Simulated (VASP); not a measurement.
A convergence study with VASP on PdIn (CsCl type): one setting is varied, all else stays as given below, so the limit is that of these other settings. The cell's lengths are 1 % over those of the tabulated start and one atom is moved, so it is off equilibrium.

```
CELL_PARAMETERS angstrom
      3.28250     0.00000     0.00000
      0.00000     3.28250     0.00000
      0.00000     0.00000     3.28250
ATOMIC_POSITIONS crystal
  In 0.50000 0.50000 0.50000
  Pd 0.01846 0.00000 0.00000
```

The numbers are results of PBE GGA, VASP's PBE PAW potentials (set 64) (plane waves; VASP 6.6.1), not measurements. The tightest run used: 1000 eV cut-off, 12×12×12 Γ-centred mesh, first-order Methfessel-Paxton smearing of 0.10 eV, potentials In_d Pd.

The reference is ENCUT = 1000, which took about 5 core-minutes. The timings are rough (shared machines, no repeats); factors under 2 mean little.

Of the settings ENCUT = 150; ENCUT = 200; ENCUT = 250; ENCUT = 300; ENCUT = 350; ENCUT = 400; ENCUT = 450; ENCUT = 500; ENCUT = 550; ENCUT = 600; ENCUT = 650; ENCUT = 700; ENCUT = 750; ENCUT = 800; ENCUT = 850; ENCUT = 1000, which is the lowest that keeps the difference from the reference in E (eV/atom) within 0.005 from there on, and what does it cost?

ENCUT = 250; its cost over the reference is about 1/6.
```tsv
setting	difference in E (eV/atom)	cost over the reference
ENCUT = 150	2.7126	about 1/9
ENCUT = 200	0.0986	about 1/10
ENCUT = 250	0.0010	about 1/6
ENCUT = 300	0.0020	about 1/5
ENCUT = 350	0.0002	about 1/6
ENCUT = 400	0.0002	about 1/3
ENCUT = 450	0.0004	about 1/3
ENCUT = 500	0.0003	about 1/3
ENCUT = 550	0.0002	within a factor of 2
ENCUT = 600	0.0003	within a factor of 2
ENCUT = 650	0.0003	within a factor of 2
ENCUT = 700	0.0003	within a factor of 2
ENCUT = 750	0.0003	within a factor of 2
ENCUT = 800	0.0003	within a factor of 2
ENCUT = 850	0.0001	within a factor of 2
ENCUT = 1000	0.0000	reference
```

Left out are rungs that failed or repeat a setting and relaxations that didn't move; long series are thinned to 24 rows.

The compound is PdIn in the CsCl type structure. The cell was not relaxed at this level, it is distorted from the ideal structure. The electron count is odd and the run is not spin-polarised, which forces a metal.
